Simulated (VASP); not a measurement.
All values below come from HSE06 screened hybrid, VASP's PBE PAW potentials (set 64) (plane waves; VASP 6.6.1).

A VASP calculation is set up with these files.

File POSCAR:
```
Hf32FO63
1
   10.2706259136     0.0000000000    -0.0142666466
    0.0000000000    10.3806340934     0.0000000000
   -1.7810476476     0.0000000000    10.4743597843
Hf O F
32 63 1
Direct
  0.1378964357   0.2279291861   0.3532268016
  0.3615547801   0.2698030180   0.1439605548
  0.3661347891   0.4714373951   0.3918582663
  0.1368359192   0.0218220097   0.1035744533
  0.1372537854   0.2281995062   0.8533268435
  0.3614919227   0.2713092088   0.6463409485
  0.3613023849   0.4790321818   0.8961946431
  0.1367903693   0.0218551408   0.6035508404
  0.1314608840   0.7331781673   0.3462507847
  0.3619774653   0.7718506404   0.1470044041
  0.3619132465   0.9780413070   0.3971148699
  0.1384279220   0.5207182831   0.1037301836
  0.1374472879   0.7286428036   0.8545240037
  0.3669148713   0.7778731001   0.6550170097
  0.3601282444   0.9808008991   0.8983189970
  0.1311926271   0.5168745124   0.6076606413
  0.6401000612   0.2271808866   0.3534572070
  0.8613405054   0.2717636543   0.1460339399
  0.8619223949   0.4792634125   0.3952704632
  0.6376976331   0.0218909574   0.1032082097
  0.6371619702   0.2289395224   0.8537909112
  0.8594980403   0.2699784049   0.6473534068
  0.8619088027   0.4779744135   0.8962811179
  0.6384763418   0.0221959770   0.6040833827
  0.6380111556   0.7286202576   0.3536495672
  0.8584129729   0.7721970668   0.1440092172
  0.8601223192   0.9791065939   0.3964227537
  0.6374119963   0.5212295590   0.1031621208
  0.6399353134   0.7276624902   0.8544142354
  0.8609057767   0.7718488573   0.6465264634
  0.8615686950   0.9787206140   0.8963895178
  0.6380533960   0.5215303044   0.6032181791
  0.2253469295   0.3741849517   0.4890524624
  0.2749142807   0.1283046232   0.0099177289
  0.2759093083   0.1204836341   0.2603579755
  0.2256686675   0.3766716514   0.2380633687
  0.0338091259   0.1661785702   0.1734111498
  0.4677044568   0.3326729581   0.3245276183
  0.4655846022   0.4151600815   0.0762156951
  0.0342459206   0.0828297214   0.4222352509
  0.2239188918   0.3709427404   0.9889314415
  0.2744287881   0.1281553380   0.5102584716
  0.2749862363   0.1220967865   0.7601999336
  0.2227090108   0.3778578888   0.7396348929
  0.0329809179   0.1653521672   0.6722253103
  0.4650797506   0.3355993221   0.8259060500
  0.4662451394   0.4145990200   0.5746554813
  0.0336489111   0.0842501275   0.9229466529
  0.2264665326   0.8628692761   0.4914628962
  0.2757421689   0.6286069674   0.0115380695
  0.2738845270   0.6204234361   0.2652097483
  0.2231571171   0.8790915222   0.2398172414
  0.0322792757   0.6668185162   0.1700976905
  0.4652913650   0.8340547027   0.3278017092
  0.4653823743   0.9154492763   0.0774100541
  0.0424649954   0.5845613708   0.4262633211
  0.2236282490   0.8710823705   0.9907781444
  0.2746828623   0.6216639312   0.7580975905
  0.2245011456   0.8806450933   0.7420000452
  0.0330284152   0.6652056231   0.6739338805
  0.4678155691   0.8374073424   0.8283522959
  0.4657016696   0.9182883055   0.5787845631
  0.0347363630   0.5831157026   0.9226391558
  0.7255877743   0.3713820444   0.4887673490
  0.7752555826   0.1289933505   0.0101141042
  0.7763038480   0.1214099482   0.2603757424
  0.7248563671   0.3793349878   0.2400019321
  0.5347018983   0.1653142847   0.1729604005
  0.9665830494   0.3354050789   0.3278540099
  0.9659857559   0.4157794556   0.0771941963
  0.5339843635   0.0842425233   0.4228678932
  0.7239827783   0.3715255828   0.9896023219
  0.7758865511   0.1283092577   0.5101312100
  0.7752324775   0.1216313375   0.7601670864
  0.7233462162   0.3789078079   0.7392298890
  0.5338294594   0.1663082883   0.6729463834
  0.9650686091   0.3338109422   0.8265969229
  0.9638486127   0.4164828125   0.5790663060
  0.5327722904   0.0856145761   0.9235298328
  0.7234596143   0.8713209449   0.4899221998
  0.7750346072   0.6285715339   0.0096548462
  0.7769011627   0.6215549347   0.2604085083
  0.7227927251   0.8789494942   0.2395265090
  0.5337776017   0.6650029346   0.1738257929
  0.9633156312   0.8353286443   0.3243231205
  0.9647358181   0.9161577949   0.0770004180
  0.5331467006   0.5844541831   0.4230863315
  0.7235314547   0.8711163444   0.9893890223
  0.7759532078   0.6286036384   0.5098480286
  0.7753611646   0.6211178818   0.7601423165
  0.7238755057   0.8789487135   0.7397775275
  0.5330081115   0.6653949485   0.6738440589
  0.9654830929   0.8343056745   0.8271038871
  0.9658783309   0.9144993944   0.5759260209
  0.5329882317   0.5856599183   0.9233283964
  0.2865225285   0.6251003934   0.5160726078
```

### KPOINTS
```
Automatic mesh
0
Gamma
1 1 1
0 0 0
```

**INCAR**
```
AEXX  =  0.25
ALGO  =  Normal
EDIFF  =  1E-5
ENCUT  =  400
GGA  =  PE
HFSCREEN  =  0.2
ISIF  =  0
ISMEAR  =  0
ISYM  =  0
LASPH  =  .TRUE.
LCHARG  =  .FALSE.
LHFCALC  =  .TRUE.
LMAXMIX  =  6
LREAL  =  Auto
LWAVE  =  .FALSE.
NELECT  =  512.0
NELM  =  50
NELMIN  =  4
PREC  =  Normal
PRECFOCK  =  Fast
SIGMA  =  0.05
SYSTEM  =  Hf32FO63
```

POTCAR, in this order: Hf O F (PBE.64 set). Program: vasp_gam. Read from the step before: WAVECAR.

The run wrote:

### OSZICAR
```
       N       E                     dE             d eps       ncg     rms          rms(c)
DAV:   1    -0.117360075848E+04   -0.11736E+04   -0.41769E+01   664   0.114E+01    0.268E+01
DAV:   2    -0.117354966639E+04    0.51092E-01   -0.17585E+00   836   0.210E+00    0.219E+01
DAV:   3    -0.117342953743E+04    0.12013E+00   -0.42825E-01   704   0.932E-01    0.143E+01
DAV:   4    -0.117340537800E+04    0.24159E-01   -0.45747E-02   688   0.372E-01    0.891E+00
DAV:   5    -0.117339655185E+04    0.88262E-02   -0.12535E-02   712   0.222E-01    0.544E+00
DAV:   6    -0.117339482106E+04    0.17308E-02   -0.31459E-03   704   0.109E-01    0.334E+00
DAV:   7    -0.117339445538E+04    0.36568E-03   -0.77770E-04   768   0.485E-02    0.206E+00
DAV:   8    -0.117339445932E+04   -0.39487E-05   -0.25462E-04   744   0.307E-02    0.126E+00
DAV:   9    -0.117339451545E+04   -0.56129E-04   -0.45397E-05   640   0.136E-02    0.771E-01
DAV:  10    -0.117339456176E+04   -0.46305E-04   -0.15044E-05   416   0.883E-03    0.466E-01
DAV:  11    -0.117339459396E+04   -0.32202E-04   -0.75478E-06   368   0.535E-03    0.284E-01
DAV:  12    -0.117339461427E+04   -0.20314E-04   -0.21903E-06   376   0.282E-03    0.173E-01
DAV:  13    -0.117339462679E+04   -0.12511E-04   -0.11954E-06   368   0.220E-03    0.106E-01
DAV:  14    -0.117339463436E+04   -0.75718E-05   -0.50204E-07   368   0.134E-03
   1 F= -.11733946E+04 E0= -.11733946E+04  d E =-.229778E-10
```

**OUTCAR**
```
------------------------ aborting loop because EDIFF is reached ----------------------------------------
  volume of cell :     1116.47
      direct lattice vectors                 reciprocal lattice vectors
    10.270625914  0.000000000 -0.014266647     0.097388052  0.000000000  0.016559748
     0.000000000 10.380634093  0.000000000     0.000000000  0.096333229  0.000000000
    -1.781047648  0.000000000 10.474359784     0.000132648  0.000000000  0.095493784
 POSITION                                       TOTAL-FORCE (eV/Angst)
 -----------------------------------------------------------------------------------
      0.78717      2.36605      3.69786        -0.193471     -0.042941     -0.124859
      3.45699      2.80073      1.50274         0.191983      0.032857      0.106257
      3.06252      4.89382      4.09924         0.242165     -0.140657      0.048823
      1.22092      0.22653      1.08292        -0.200766      0.034035     -0.102942
     -0.11013      2.36886      8.93609        -0.192222     -0.014513     -0.097829
      2.56158      2.81636      6.76485         0.189483      0.022732      0.116480
      2.11464      4.97266      9.38191         0.207691     -0.054950      0.120944
      0.32997      0.22687      6.31986        -0.214641      0.054020     -0.079316
      0.73350      7.61085      3.62488        -0.270708      0.040335     -0.193531
      3.45591      8.01230      1.53461         0.219055      0.056968      0.085040
      3.00980     10.15269      4.15436         0.229353     -0.017100      0.071619
      1.23699      5.40539      1.08453        -0.216682     -0.000969     -0.135517
     -0.11028      7.56377      8.94863        -0.235302     -0.005149     -0.081815
      2.60183      8.07482      6.85565         0.249635      0.112474      0.169937
      2.09879     10.18134      9.40418         0.194769     -0.027026      0.108047
      0.26516      5.36549      6.36298        -0.309663     -0.044185     -0.042338
      5.94470      2.35828      3.69311        -0.201458     -0.016082     -0.115631
      8.58641      2.82108      1.51732         0.198282      0.024047      0.077295
      8.14849      4.97506      4.12791         0.125044     -0.092750      0.085018
      6.36574      0.22724      1.07194        -0.191204      0.042041     -0.103218
      5.02341      2.37654      8.93382        -0.182676     -0.028700     -0.089118
      7.67462      2.80255      6.76835         0.195896      0.027489      0.112635
      7.25602      4.96168      9.37567         0.194734     -0.033410      0.100231
      5.48165      0.23041      6.31828        -0.196294      0.036919     -0.091834
      5.92291      7.56354      3.69515        -0.183737     -0.011686     -0.110054
      8.55995      8.01590      1.49616         0.184654      0.031455      0.079759
      8.12795     10.16375      4.14000         0.178029     -0.014847      0.078605
      6.36288      5.41069      1.07146        -0.182874      0.023726     -0.106319
      5.05078      7.55360      8.94031        -0.169208     -0.026123     -0.072842
      7.69055      8.01228      6.75967         0.185305      0.036974      0.111715
      7.25234     10.15974      9.37681         0.183199     -0.014172      0.096611
      5.47885      5.41382      6.30922        -0.184804      0.016868     -0.080842
      1.44343      3.88428      5.11930         0.132419     -0.001914      0.009556
      2.80588      1.33188      0.09996        -0.116031      0.009074     -0.003008
      2.37005      1.25070      2.72315        -0.142470     -0.013898      0.002317
      1.89376      3.91009      2.49034         0.146055      0.029497      0.009946
      0.03839      1.72504      1.81589         0.048266      0.019775      0.079662
      4.22562      3.45336      3.39255        -0.104273      0.063893     -0.033436
      4.64610      4.30962      0.79167        -0.046777      0.024717     -0.077354
     -0.40029      0.85983      4.42216         0.046817     -0.020443      0.087073
      0.53845      3.85062     10.35523         0.138826     -0.012923      0.001770
      1.90976      1.33033      5.34072        -0.130835      0.004176     -0.005867
      1.47033      1.26744      7.95868        -0.126218     -0.007660      0.001904
      0.97004      3.92240      7.74402         0.124348      0.034673     -0.019467
     -0.85853      1.71646      7.04066         0.051483      0.014320      0.072713
      3.30568      3.48373      8.64420        -0.048019     -0.017170     -0.083383
      3.76514      4.30380      6.01250        -0.047398      0.037109     -0.093798
     -1.29822      0.87457      9.66680         0.045123     -0.019579      0.073329
      1.45063      8.95713      5.14453         0.128254     -0.025658     -0.007743
      2.81149      6.52534      0.11692        -0.135002      0.014528      0.009140
      2.34061      6.44039      2.77399        -0.132938     -0.017845      0.030358
      1.86484      9.12553      2.50875         0.115343     -0.013961      0.017527
      0.02858      6.92200      1.78120         0.063868      0.030217      0.127953
      4.19500      8.65802      3.42687        -0.050928     -0.015344     -0.075447
      4.64190      9.50294      0.80418        -0.058727      0.018767     -0.071674
     -0.32305      6.06812      4.46423         0.093889      0.016255      0.094698
      0.53218      9.04239     10.37458         0.139380     -0.015841      0.001473
      1.47096      6.45327      7.93667        -0.124208     -0.009688     -0.010817
      0.98423      9.14165      7.76877         0.162807      0.001325     -0.001059
     -0.86109      6.90526      7.05855         0.060129     -0.007671      0.060575
      3.32942      8.69282      8.66979        -0.085419     -0.065837     -0.146707
      3.75220      9.53241      6.05575        -0.061933     -0.027343     -0.060029
     -1.28650      6.05311      9.66356         0.050721     -0.003609      0.073700
      6.58172      3.85518      5.10917         0.117419     -0.011806     -0.002636
      7.94435      1.33903      0.09488        -0.135788      0.011815     -0.000356
      7.50938      1.26031      2.71619        -0.137316     -0.011329      0.009307
      7.01727      3.93774      2.50353         0.141548      0.014925     -0.007597
      5.18367      1.71607      1.80402         0.049786      0.010373      0.064331
      9.34349      3.48172      3.42027        -0.051567     -0.009105     -0.063207
      9.78379      4.31605      0.79478        -0.041514      0.024818     -0.076447
      4.73121      0.87449      4.42165         0.044121     -0.027072      0.081873
      5.67323      3.85667     10.35512         0.136950     -0.012567     -0.002873
      7.06027      1.33193      5.33223        -0.138271      0.006832     -0.003210
      6.60823      1.26261      7.95120        -0.131337     -0.001988     -0.017578
      6.11261      3.93330      7.73264         0.142721      0.003929     -0.008885
      4.28421      1.72639      7.04107         0.039479      0.015636      0.078192
      8.43965      3.46517      8.64431        -0.046775     -0.014871     -0.080140
      8.86798      4.32336      6.05160         0.044304      0.058680     -0.076859
      3.82705      0.88873      9.66578         0.046516     -0.021705      0.078187
      6.55781      9.04486      5.12130         0.140658     -0.016509     -0.001429
      7.94289      6.52497      0.09007        -0.138205      0.027533     -0.005456
      7.51546      6.45213      2.71653        -0.132629     -0.016756      0.009879
      6.99693      9.12405      2.49858         0.136997      0.007375     -0.001641
      5.17264      6.90315      1.81310         0.044584      0.025524      0.079559
      9.31622      8.67124      3.38333         0.015055     -0.069201     -0.067513
      9.77130      9.51030      0.79277        -0.050757      0.015374     -0.079044
      4.72221      6.06701      4.42395         0.039925     -0.038598      0.074327
      5.66897      9.04274     10.35289         0.144161     -0.028658      0.007868
      7.06146      6.52530      5.32926        -0.133657      0.009041     -0.009330
      6.60959      6.44760      7.95094        -0.139653     -0.007806     -0.004715
      6.11708      9.12404      7.73837         0.140395      0.007884     -0.008287
      4.27418      6.90722      7.05048         0.017456      0.047773      0.071524
      8.44300      8.66062      8.64961        -0.040124     -0.028779     -0.076748
      8.89442      9.49308      6.01868        -0.044935      0.035511     -0.070520
      3.82963      6.07952      9.66367         0.048079     -0.027085      0.071827
      2.02362      6.48894      5.40144        -0.107747     -0.008812      0.032688
 -----------------------------------------------------------------------------------
    total drift:                               -0.081064      0.108973      0.081607
  FREE ENERGIE OF THE ION-ELECTRON SYSTEM (eV)
  ---------------------------------------------------
  free  energy   TOTEN  =     -1173.3946343577 eV

...
```
(Selected blocks of OUTCAR.)

**OUTCAR**
```
 val. band max:        2.1854984822   @ k =   0.0000   0.0000   0.0000

 cond. band min:       7.7026655709   @ k =   0.0000   0.0000   0.0000


 Fermi energy:         2.4142362895

 k-point     1 :       0.0000    0.0000    0.0000
  band No.  band energies     occupation
      1     -24.0238      2.00000
      2     -17.5513      2.00000
      3     -17.0744      2.00000
      4     -16.8716      2.00000
      5     -16.8583      2.00000
      6     -16.8261      2.00000
      7     -16.7923      2.00000
      8     -16.7055      2.00000
      9     -16.6889      2.00000
     10     -16.6809      2.00000
     11     -16.6760      2.00000
     12     -16.6752      2.00000
     13     -16.6053      2.00000
     14     -16.5292      2.00000
     15     -16.4883      2.00000
     16     -16.4490      2.00000
     17     -16.3974      2.00000
     18     -16.3530      2.00000
     19     -16.3233      2.00000
     20     -16.2315      2.00000
     21     -16.2167      2.00000
     22     -16.1873      2.00000
     23     -16.1808      2.00000
     24     -16.1358      2.00000
     25     -16.1124      2.00000
     26     -16.0965      2.00000
     27     -16.0684      2.00000
     28     -16.0656      2.00000
     29     -16.0597      2.00000
     30     -16.0487      2.00000
     31     -16.0356      2.00000
     32     -16.0233      2.00000
     33     -16.0074      2.00000
     34     -15.9562      2.00000
     35     -15.9134      2.00000
     36     -15.8705      2.00000
     37     -15.8578      2.00000
     38     -15.7680      2.00000
     39     -15.7486      2.00000
     40     -15.7410      2.00000
     41     -15.7351      2.00000
     42     -15.6990      2.00000
     43     -15.6703      2.00000
     44     -15.6392      2.00000
     45     -15.6195      2.00000
     46     -15.6031      2.00000
     47     -15.5919      2.00000
     48     -15.5867      2.00000
     49     -15.5503      2.00000
     50     -15.5435      2.00000
     51     -15.5399      2.00000
...
```

The cell is charged, with a uniform compensating background. The supercell is sampled at Γ alone, which is coarse: total energies, pressure and levels can be off, energies of defects by several tenths of an eV. Unless said otherwise, spin-orbit coupling is left out, though it shifts the bands of the heavy elements here.

The cell is a supercell of monoclinic HfO2 (P2_1/c), the stable phase at ambient conditions, with one O replaced by F (F_O4), charge +1. The cell's shape comes from a PBE relaxation. The run is not spin-polarised, so no state with unpaired spins was tried.
